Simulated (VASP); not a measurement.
A cell of Li2O (antifluorite) near equilibrium:

```yaml
crystal:
  lattice:
    - [0.00000, 2.31000, 2.31000]
    - [2.31000, 0.00000, 2.31000]
    - [2.31000, 2.31000, 0.00000]
  atoms:
    - { symbol: Li, position: [0.25000, 0.25000, 0.25000] }
    - { symbol: Li, position: [0.75000, 0.75000, 0.75000] }
    - { symbol: O, position: [0.00000, 0.00000, 0.00000] }
```

Computed with PBE GGA, VASP's PBE PAW potentials (set 64) (plane waves; VASP).

| run | ΔE (meV/atom) | σxx | σyy | σzz | largest shear component, with its sign (GPa) | largest force (eV/Å) | gap (eV) |
|---|---|---|---|---|---|---|---|
| as it is | 0.0 | 0.00 | 0.00 | 0.00 | 0.00 | 0.000 | 4.97 |
| after one change | 38.1 | 12.79 | 12.79 | 12.79 | 0.00 | 0.000 | 5.20 |
Stress is in GPa, positive when the cell is compressed; gaps are those on the k-mesh, and 0.00 means metallic.

Q: Name the change that produced these shifts.
A) isotropic strain of -4.0 %
B) isotropic strain of +0.5 %
C) isotropic strain of -1.0 %
D) isotropic strain of +2.0 %

A: A, isotropic strain of -4.0 %

The compound is Li2O in the antifluorite structure. The starting cell is at its PBE equilibrium volume, so its stress vanishes.
